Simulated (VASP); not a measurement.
Consider the following.

```xyz
4
Lattice="1.6579 -2.7879 0.0000 1.6579 2.7879 0.0000 0.0000 0.0000 5.2396" Properties=species:S:1:pos:R:3 pbc="T T T"
Ga     1.6579    -0.9327     2.6143
Ga     1.6579     0.9327     5.2341
N      1.6579    -0.9441     4.6006
N      1.6579     0.9441     1.9808
```

The numbers are results of PBE GGA, VASP's PBE PAW potentials (set 64) (plane waves; VASP), not measurements. Run with 600 eV cut-off, 8×8×4 Γ-centred mesh, Gaussian smearing of 0.050 eV, potentials Ga_d N.

Problem. Give the stress tensor in GPa (positive for a compressed cell).

Solution. 
```
-9.11   0.00   0.00
 0.00  -3.14   0.00
 0.00   0.00  -2.07
```
The pressure is its mean diagonal, -4.77 GPa.

The compound is GaN in the wurtzite structure. This cell was strained or had an atom moved on purpose. Symmetry was kept, so distortions that lower it aren't found.
